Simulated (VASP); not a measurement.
# SiB (P2_1) in VASP: notebook

The runs below take SiB through density of states, with PBE.

Everything below comes from runs of VASP 6.6.1. Logs are shortened: lines on timing, memory, paths and dates and some standing lists are left out, and cuts for length are marked.

### 1 Starting point

Symmetry: P2_1, No. 4, monoclinic system. The conventional cell has a = 3.447 Å, b = 5.801 Å, c = 4.933 Å, α = 90.00°, β = 107.11°, γ = 90.00°. Si (site symmetry 1) has 4 B at 1.98 to 2.07 Å as nearest neighbours. Si (site symmetry 1) is surrounded by 4 B at 2.06 to 2.23 Å. B (site symmetry 1) has 1 B at 1.96 Å and 4 Si at 1.98 to 2.13 Å as nearest neighbours. Around B (site symmetry 1) lie 1 B at 1.96 Å and 4 Si at 2.06 to 2.23 Å.

The cell was built by a generator and needn't be a form met in nature.

### 2 Density of states, PBE

The input, POSCAR:

```
SiB                                     
1.0
    3.4470914915      0.0000000000     -0.0026587805
    0.0000000000      5.8008494163      0.0000000000
   -1.4479290834      0.0000000000      4.7157540162
  Si              B             
     4     4
Direct
     0.6812906614644969    0.4627704127306723    0.4284835573574847
     0.2405461318930343    0.4987793093473838    0.9193109772598869
     0.3187093385355030    0.9627704127306722    0.5715164426425151
     0.7594538681069656    0.9987793093473839    0.0806890227401131
     0.7790289027988178    0.1271606155387013    0.4898160601827780
     0.1439077234926940    0.1439727023832545    0.8786795084122186
     0.2209710972011823    0.6271606155387013    0.5101839398172221
     0.8560922765073059    0.6439727023832545    0.1213204915877813
```

The input, INCAR.step1:

```
SYSTEM = SiB
PREC = Accurate
ENCUT = 520
EDIFF = 1E-6
ISMEAR = 0
SIGMA = 0.1
LREAL = .False.
LASPH = .True.
NELM = 60
ALGO = Fast
ISIF = 2
LWAVE = .False.
LCHARG = .True.
GGA = PE
NBANDS = 24
KPAR = 4
```

The input, KPOINTS.step1:

```
Automatic mesh
0
Gamma
  10 6 6
  0 0 0
```

The input, INCAR.step2:

```
SYSTEM = SiB
PREC = Accurate
ENCUT = 520
EDIFF = 1E-6
ISMEAR = -5
SIGMA = 0.1
LREAL = .False.
LASPH = .True.
NELM = 60
ALGO = Fast
ISIF = 2
LWAVE = .False.
LCHARG = .False.
GGA = PE
LORBIT = 11
NBANDS = 24
KPAR = 4
NEDOS = 1001
ICHARG = 11
```

The input, KPOINTS.step2:

```
Automatic mesh
0
Gamma
  15 9 9
  0 0 0
```

Potentials or basis: VASP PAW PBE potentials, release 64 (Si, B).

The run is started by

```bash
$ cat potpaw_PBE.64/Si/POTCAR potpaw_PBE.64/B/POTCAR > POTCAR
$ cp INCAR.step1 INCAR
$ cp KPOINTS.step1 KPOINTS
$ mpirun -np 4 vasp_std > vasp.out
$ cp INCAR.step2 INCAR
$ cp KPOINTS.step2 KPOINTS
$ mpirun -np 4 vasp_std > vasp.out
```

OUTCAR:

```text
SYSTEM = SiB
   PREC = Accurate
   ENCUT = 520
   EDIFF = 1E-6
   ISMEAR = -5
   LREAL = .False.
   LASPH = .True.
   NELM = 60
   ISIF = 2
   GGA = PE
   LORBIT = 11
   ICHARG = 11

 ion  position               nearest neighbor table
   1  0.681  0.463  0.428-   5 1.98   7 1.99   7 2.02   8 2.07   2 2.53   2 2.62
   2  0.241  0.499  0.919-   8 2.06   6 2.09   7 2.13   8 2.23   1 2.53   1 2.62
   3  0.319  0.963  0.572-   7 1.98   5 1.99   5 2.02   6 2.07   4 2.53   4 2.62
   4  0.759  0.999  0.081-   6 2.06   8 2.09   5 2.13   6 2.23   3 2.53   3 2.62
   5  0.779  0.127  0.490-   6 1.96   1 1.98   3 1.99   3 2.02   4 2.13
   6  0.144  0.144  0.879-   5 1.96   4 2.06   3 2.07   2 2.09   4 2.23
   7  0.221  0.627  0.510-   8 1.96   3 1.98   1 1.99   1 2.02   2 2.13
   8  0.856  0.644  0.121-   7 1.96   2 2.06   1 2.07   4 2.09   2 2.23

  LATTYP: Found a simple monoclinic cell.
 ALAT       =     3.4470925169
 B/A-ratio  =     1.6828238256
 C/A-ratio  =     1.4310712585
 COS(beta)  =    -0.2942541373

  Lattice vectors:

 A1 = (   3.4470914915,   0.0000000000,  -0.0026587805)
 A2 = (   0.0000000000,   5.8008494163,   0.0000000000)
 A3 = (  -1.4479290834,   0.0000000000,   4.7157540162)

Analysis of symmetry for initial positions (statically):
=====================================================================
 Subroutine PRICEL returns:
 Original cell was already a primitive cell.

 Routine SETGRP: Setting up the symmetry group for a
 simple monoclinic supercell.

 Subroutine GETGRP returns: Found  2 space group operations
 (whereof  1 operations were pure point group operations)
 out of a pool of  4 trial point group operations.

The static configuration has the point symmetry C_1 .
 The point group associated with its full space group is C_2 .

Analysis of symmetry for dynamics (positions and initial velocities):
=====================================================================
 Subroutine PRICEL returns:
 Original cell was already a primitive cell.

 Routine SETGRP: Setting up the symmetry group for a
 simple monoclinic supercell.

 Subroutine GETGRP returns: Found  2 space group operations
 (whereof  1 operations were pure point group operations)
 out of a pool of  4 trial point group operations.

The dynamic configuration has the point symmetry C_1 .
 The point group associated with its full space group is C_2 .

 Subroutine INISYM returns: Found  2 space group operations
 (whereof  1 operations are pure point group operations),
 and found     1 'primitive' translations

----------------------------------------------------------------------------------------

                                     Primitive cell

  volume of cell :      94.2742

  direct lattice vectors                    reciprocal lattice vectors
     3.447091492  0.000000000 -0.002658781     0.290168359  0.000000000  0.089093537
     0.000000000  5.800849416  0.000000000     0.000000000  0.172388547  0.000000000
    -1.447929083  0.000000000  4.715754016     0.000163599  0.000000000  0.212105398

  length of vectors
     3.447092517  5.800849416  4.933035026     0.303538028  0.172388547  0.212105461

  position of ions in fractional coordinates (direct lattice)
     0.681290661  0.462770413  0.428483557
     0.240546132  0.498779309  0.919310977
     0.318709339  0.962770413  0.571516443
     0.759453868  0.998779309  0.080689023
     0.779028903  0.127160616  0.489816060
     0.143907723  0.143972702  0.878679508
     0.220971097  0.627160616  0.510183940
     0.856092277  0.643972702  0.121320492

  ion indices of the primitive-cell ions
   primitive index   ion index
                 1           1
                 2           2
                 3           3
                 4           4
                 5           5
                 6           6
                 7           7
                 8           8

----------------------------------------------------------------------------------------

 KPOINTS: Automatic mesh

Automatic generation of k-mesh.
 Grid dimensions read from file:
 generate k-points for:   15    9    9

 Generating k-lattice:

  Cartesian coordinates                     Fractional coordinates (reciprocal lattice)
     0.019344557  0.000000000  0.005939569     0.066666667  0.000000000  0.000000000
     0.000000000  0.019154283  0.000000000     0.000000000  0.111111111  0.000000000
     0.000018178  0.000000000  0.023567266     0.000000000  0.000000000  0.111111111

  Length of vectors
     0.020235869  0.019154283  0.023567273

  Shift w.r.t. Gamma in fractional coordinates (k-lattice)
     0.000000000  0.000000000  0.000000000

 TETIRR: Found   3630 inequivalent tetrahedra from     7290

 Subroutine IBZKPT returns following result:
 ===========================================

 Found    340 irreducible k-points:

 Following reciprocal coordinates:
            Coordinates               Weight
  0.000000  0.000000  0.000000      1.000000
  0.066667  0.000000  0.000000      2.000000
  0.133333  0.000000 -0.000000      2.000000
  0.200000  0.000000  0.000000      2.000000
  0.266667  0.000000 -0.000000      2.000000
  0.333333  0.000000  0.000000      2.000000
[... 16 lines left out ...]
  0.400000  0.222222  0.000000      4.000000
  0.466667  0.222222  0.000000      4.000000
 [... further k-points ...]
   k-points           NKPTS =    340   k-points in BZ     NKDIM =    340   number of bands    NBANDS=     24
   number of dos      NEDOS =   1001   number of ions     NIONS =      8
   total plane-waves  NPLWV =  53760
   dimension x,y,z NGX =    28 NGY =   48 NGZ =   40
   dimension x,y,z NGXF=    56 NGYF=   96 NGZF=   80
   ions per type =               4   4
   NGX,Y,Z   is equivalent  to a cutoff of  13.50, 13.76, 13.48 a.u.
   NGXF,Y,Z  is equivalent  to a cutoff of  27.01, 27.51, 26.96 a.u.
 SYSTEM =  SiB
   PREC   = accura    normal or accurate (medium, high low for compatibility)
   ISTART =      0    job   : 0-new  1-cont  2-samecut
   ICHARG =     11    charge: 1-file 2-atom 10-const
   ISPIN  =      1    spin polarized calculation?
   LNONCOLLINEAR =      F non collinear calculations
   LSORBIT =      F    spin-orbit coupling
   LASPH  =      T    aspherical Exc in radial PAW
   ENCUT  =  520.0 eV  38.22 Ry    6.18 a.u.   6.41 10.79  9.17*2*pi/ulx,y,z
   NELM   =     60;   NELMIN=  2; NELMDL=  0     # of ELM steps
   EDIFF  = 0.1E-05   stopping-criterion for ELM
   LREAL  =      F    real-space projection
   EDIFFG = 0.1E-04   stopping-criterion for IOM
   NSW    =      0    number of steps for IOM
   IBRION =     -1    ionic relax: 0-MD 1-quasi-New 2-CG
   NFREE  =      0    steps in history (QN), initial steepest desc. (CG)
   ISIF   =      2    stress and relaxation
   ISYM   =      2    0-nonsym 1-usesym 2-fastsym
   POTIM  = 0.5000    time-step for ionic-motion
   TEBEG  =    0.0;   TEEND  =   0.0 temperature during run
   PSTRESS=    0.0 pullay stress
   NELECT =      28.0000    total number of electrons
   NUPDOWN=      -1.0000    fix difference up-down
   EMIN   =  10.00;   EMAX   =-10.00  energy-range for DOS
   EFERMI =   0.00;   METHOD = LEGACY
   ISMEAR =    -5;   SIGMA  =   0.10  broadening in eV -4-tet -1-fermi 0-gaus
   EFERMI_NEDOS =   21; number of points for ismear=-14 and -15
   IALGO  =     68    algorithm
   IMIX   =      4    mixing-type and parameters
     AMIX     =   0.40;   BMIX     =  1.00
     AMIX_MAG =   1.60;   BMIX_MAG =  1.00
  volume/ion in A,a.u.               =      11.78        79.52
  Fermi-wavevector in a.u.,A,eV,Ry     =   1.092270  2.064091 16.232477  1.193053
  Thomas-Fermi vector in A             =   2.228532
   LORBIT       =     11    0 simple, 1 ext, 2 COOP (PROOUT), +10 PAW based schemes
   GGA     = PE    functional components
   LHFCALC =     F    Hartree Fock is set to
   AEXX    =    0.0000 exact exchange contribution
   IVDW    =     0    specifies the selected vdW correction
   LEPSILON=     F    determine dielectric tensor
   LRPA    =     F    only Hartree local field effects (RPA)
 non-spin polarized calculation
 RMM-DIIS sequential band-by-band and
 Fermi weights with tetrahedron method with Bloechl corrections
  energy-cutoff  :      520.00
  volume of cell :       94.27
 maximum number of plane-waves:      2565
 NGX is ok and might be reduce to    28

 number of electron      28.0000000 magnetization

 Free energy of the ion-electron system (eV)
  ---------------------------------------------------
  ext. energy  EPLUGINS =         0.00000000
  ---------------------------------------------------
  free energy    TOTEN  =       -46.53069169 eV

  energy without entropy =      -46.53069169  energy(sigma->0) =      -46.53069169

 E-fermi :   7.3181     XC(G=0): -10.8314

 val. band max:        7.3524560928   @ k =  -0.2000   0.1111   0.4444
 cond. band min:       7.2274344864   @ k =   0.4000   0.4444   0.1111
 fundamental gap:     -0.1250216065
 Fermi energy:         7.3180723868

 k-point     1 :       0.0000    0.0000    0.0000
  band No.  band energies     occupation
      1      -6.5201      2.00000
      2      -3.7698      2.00000
      3      -1.4381      2.00000
      4      -0.6736      2.00000
      5      -0.0956      2.00000
      6       2.0699      2.00000
[... 16 lines left out ...]
     23      14.3001      0.00000
     24      14.5570      0.00000
[... 598 lines left out ...]
      2      -2.9314      2.00000
      3      -2.1199      2.00000
      4      -1.2220      2.00000
      5      -0.1255      2.00000
      6       0.6986      2.00000
[... 16 lines left out ...]
     23      15.0562      0.00000
     24      15.3814      0.00000

 [... further k-points ...]

------------------------ aborting loop because EDIFF is reached ----------------------------------------

  FORCE on cell =-STRESS in cart. coord.  units (eV):
  Direction    XX          YY          ZZ          XY          YZ          ZX
  --------------------------------------------------------------------------------------
  -------------------------------------------------------------------------------------
  Total        0.0703010     -0.0026633     -0.0508704      0.0000000      0.0000000     -0.0781963
  in kB        1.1947565     -0.0452618     -0.8645359      0.0000000      0.0000000     -1.3289359
  external PRESSURE =       0.0949862 kB  Pullay stress =       0.0000000 kB

 VOLUME and BASIS-vectors are now :
 -----------------------------------------------------------------------------
  energy-cutoff  :      520.00
  volume of cell :       94.27
      direct lattice vectors                 reciprocal lattice vectors
     3.447091492  0.000000000 -0.002658781     0.290168359  0.000000000  0.089093537
     0.000000000  5.800849416  0.000000000     0.000000000  0.172388547  0.000000000
    -1.447929083  0.000000000  4.715754016     0.000163599  0.000000000  0.212105398

 POSITION                                       TOTAL-FORCE (eV/Angst)
 -----------------------------------------------------------------------------------
      1.72806      2.68446      2.01881        -0.002769     -0.008065     -0.005857
     -0.50191      2.89334      4.33460        -0.006191     -0.023996      0.008565
      0.27110      5.58489      2.69428         0.002769     -0.008065      0.005857
      2.50107      5.79377      0.37849         0.006191     -0.023996     -0.008565
      1.97616      0.73764      2.30778        -0.002487      0.008038      0.005699
     -0.77620      0.83516      4.14325        -0.006378      0.024024     -0.006903
      0.02300      3.63806      2.40531         0.002487      0.008038     -0.005699
      2.77536      3.73559      0.56984         0.006378      0.024024      0.006903
 -----------------------------------------------------------------------------------
    total drift:                                0.000000      0.006653     -0.000000

  FREE ENERGIE OF THE ION-ELECTRON SYSTEM (eV)
  ---------------------------------------------------
  free  energy   TOTEN  =       -46.5306916856 eV

  energy  without entropy=      -46.5306916856  energy(sigma->0) =      -46.53069169

 total charge

# of ion       s       p       d       tot
------------------------------------------
    1        0.758   0.944   0.000   1.702
    2        0.740   0.894   0.000   1.635
    3        0.758   0.944   0.000   1.702
    4        0.740   0.894   0.000   1.635
    5        0.682   1.276   0.000   1.958
    6        0.676   1.161   0.000   1.836
    7        0.682   1.276   0.000   1.958
    8        0.676   1.161   0.000   1.836
--------------------------------------------------
tot          5.713   8.550   0.000  14.263
```

Run time: 5.1 min. Hardware: 4 MPI ranks of Intel Xeon Platinum 8375C at 2.90GHz (Ice Lake), shared host; peak memory 0.62 GiB.

Results:

- Valence electrons inside the program's atomic spheres: Si 1.70, 1.64; B 1.96, 1.84

States per cell in windows of 0.5 eV (zero at the Fermi level; states under -8 eV left out):
```csv
from (eV),total,B6_p,B8_p,B5_p,B7_p,Si2_p,Si4_p
-8.0,0.99,0.02,0.02,0.03,0.03,0.02,0.02
-7.5,0.89,0.02,0.02,0.03,0.03,0.02,0.02
-7.0,0.90,0.02,0.02,0.03,0.03,0.02,0.02
-6.5,1.06,0.03,0.03,0.04,0.04,0.03,0.03
-6.0,1.17,0.04,0.04,0.05,0.05,0.04,0.04
-5.5,1.09,0.04,0.04,0.05,0.05,0.04,0.04
-5.0,1.19,0.05,0.05,0.06,0.06,0.04,0.04
-4.5,1.53,0.07,0.07,0.08,0.08,0.06,0.06
-4.0,1.50,0.07,0.07,0.09,0.09,0.06,0.06
-3.5,1.58,0.08,0.08,0.10,0.10,0.06,0.06
-3.0,1.75,0.10,0.10,0.13,0.13,0.08,0.08
-2.5,1.85,0.12,0.12,0.14,0.14,0.09,0.09
-2.0,1.51,0.11,0.11,0.11,0.11,0.08,0.08
-1.5,1.57,0.13,0.13,0.11,0.11,0.09,0.09
-1.0,1.45,0.13,0.13,0.10,0.10,0.08,0.08
-0.5,0.55,0.05,0.05,0.03,0.03,0.03,0.03
0.0,0.22,0.01,0.01,0.00,0.00,0.01,0.01
0.5,0.37,0.01,0.01,0.01,0.01,0.01,0.01
1.0,0.74,0.03,0.03,0.02,0.02,0.02,0.02
1.5,1.34,0.05,0.05,0.04,0.04,0.05,0.05
2.0,1.21,0.05,0.05,0.04,0.04,0.03,0.03
2.5,1.41,0.05,0.05,0.05,0.05,0.05,0.05
3.0,1.51,0.05,0.05,0.06,0.06,0.05,0.05
3.5,1.40,0.05,0.05,0.06,0.06,0.04,0.04
4.0,1.54,0.06,0.06,0.06,0.06,0.05,0.05
4.5,1.74,0.07,0.07,0.06,0.06,0.06,0.06
5.0,2.00,0.08,0.08,0.07,0.07,0.07,0.07
5.5,1.96,0.09,0.09,0.07,0.07,0.07,0.07
6.0,1.84,0.08,0.08,0.07,0.07,0.07,0.07
6.5,1.50,0.07,0.07,0.07,0.07,0.06,0.06
7.0,0.84,0.04,0.04,0.04,0.04,0.03,0.03
7.5,0.35,0.02,0.02,0.01,0.01,0.01,0.01
```

Caveat: tetrahedron occupations give inexact forces and stress in metals.

### 3 Density of states, PBE

The input, POSCAR:

```
SiB                                     
1.0
    3.4469675006      0.0000000000     -0.0009681749
    0.0000000000      5.8002147020      0.0000000000
   -1.4455640815      0.0000000000      4.7148270123
  Si              B             
     4     4
Direct
     0.6814177260142908    0.4627306556432415    0.4286201817029172
     0.2407988102514234    0.4988752849465640    0.9190937203053843
     0.3185822739857092    0.9627306556432416    0.5713798182970828
     0.7592011897485766    0.9988752849465641    0.0809062796946157
     0.7796286871439543    0.1271756848406545    0.4906240114305130
     0.1447102014706164    0.1439014145695447    0.8793067893696470
     0.2203713128560458    0.6271756848406544    0.5093759885694870
     0.8552897985293837    0.6439014145695447    0.1206932106303531
```

The input, INCAR.step1:

```
PREC = Accurate ; ENCUT = 520
EDIFF = 1E-6 ; ISMEAR = 0
SIGMA = 0.1 ; LREAL = F
LASPH = T ; NELM = 100
ALGO = Normal ; ISIF = 2
LWAVE = F ; LCHARG = T
GGA = PE ; NBANDS = 24
KPAR = 4
```

The input, KPOINTS.step1:

```
Automatic mesh
0
Gamma
  8 5 5
```

The input, INCAR.step2:

```
PREC = Accurate ; ENCUT = 520
EDIFF = 1E-6 ; ISMEAR = -5
SIGMA = 0.1 ; LREAL = F
LASPH = T ; NELM = 100
ALGO = Normal ; ISIF = 2
LWAVE = F ; LCHARG = F
GGA = PE ; LORBIT = 10
NBANDS = 24 ; KPAR = 4
NEDOS = 1001 ; ICHARG = 11
```

The input, KPOINTS.step2:

```
Automatic mesh
0
Gamma
  12 8 8
```

Potentials or basis: VASP PAW PBE potentials, release 64 (Si, B).

The run is started by

```bash
$ cat potpaw_PBE.64/Si/POTCAR potpaw_PBE.64/B/POTCAR > POTCAR
$ cp INCAR.step1 INCAR
$ cp KPOINTS.step1 KPOINTS
$ mpirun -np 4 vasp_std > vasp.out
$ cp INCAR.step2 INCAR
$ cp KPOINTS.step2 KPOINTS
$ mpirun -np 4 vasp_std > vasp.out
```

Run time: 70 s. Hardware: 4 MPI ranks of Intel Xeon Platinum 8488C (Sapphire Rapids), shared host; peak memory 0.52 GiB.

The run converged. Its results:

```yaml
Valence_electrons_inside_the_program's_atomic_spheres: Si 1.70, 1.63; B 1.96, 1.84
```

Levels at points of the mesh, in eV from the Fermi level:
| k point | band 12 | band 13 | band 14 | band 15 | band 16 | band 17 |
| --- | --- | --- | --- | --- | --- | --- |
| (0.00, 0.00, 0.00) | -1.43 | -0.84 | -0.76 | 1.73 | 2.00 | 2.47 |
| (0.50, 0.00, 0.00) | -2.68 | -2.31 | -1.85 | 0.12 | 0.84 | 3.10 |
| (0.00, 0.50, 0.00) | -1.74 | -1.01 | -1.01 | 1.90 | 1.90 | 2.66 |
| (0.50, 0.50, 0.00) | -2.58 | -1.70 | -1.70 | -0.15 | -0.15 | 2.81 |
| (0.00, 0.00, 0.50) | -0.79 | -0.39 | 0.01 | 0.80 | 2.53 | 2.54 |
| (0.50, 0.00, 0.50) | -3.09 | -1.37 | -0.61 | 1.48 | 2.53 | 3.55 |
| (0.00, 0.50, 0.50) | -1.41 | -1.14 | -1.14 | 1.24 | 1.24 | 3.27 |
| (0.50, 0.50, 0.50) | -1.85 | -1.08 | -1.08 | 1.10 | 1.10 | 2.31 |

States per cell in windows of 1 eV (zero at the Fermi level; states under -8 eV left out):
```tsv
from (eV)	total	B5_p	B7_p	B6_p	B8_p	Si2_p	Si4_p
-8.0	1.89	0.05	0.05	0.04	0.04	0.04	0.04
-7.0	1.95	0.07	0.07	0.05	0.05	0.05	0.05
-6.0	2.28	0.10	0.10	0.07	0.07	0.07	0.07
-5.0	2.70	0.14	0.14	0.11	0.11	0.10	0.10
-4.0	3.09	0.20	0.20	0.15	0.15	0.12	0.12
-3.0	3.63	0.26	0.26	0.22	0.22	0.17	0.17
-2.0	3.10	0.21	0.21	0.24	0.24	0.16	0.16
-1.0	1.90	0.12	0.12	0.18	0.18	0.11	0.11
0.0	0.62	0.01	0.01	0.03	0.03	0.02	0.02
1.0	2.03	0.05	0.05	0.08	0.08	0.07	0.07
2.0	2.72	0.09	0.09	0.10	0.10	0.08	0.08
3.0	2.76	0.11	0.11	0.10	0.10	0.09	0.09
4.0	3.44	0.13	0.13	0.14	0.14	0.11	0.11
5.0	3.82	0.13	0.13	0.16	0.16	0.13	0.13
6.0	3.47	0.14	0.14	0.16	0.16	0.13	0.13
7.0	1.11	0.05	0.05	0.06	0.06	0.04	0.04
```

Caveat: tetrahedron occupations give inexact forces and stress in metals.
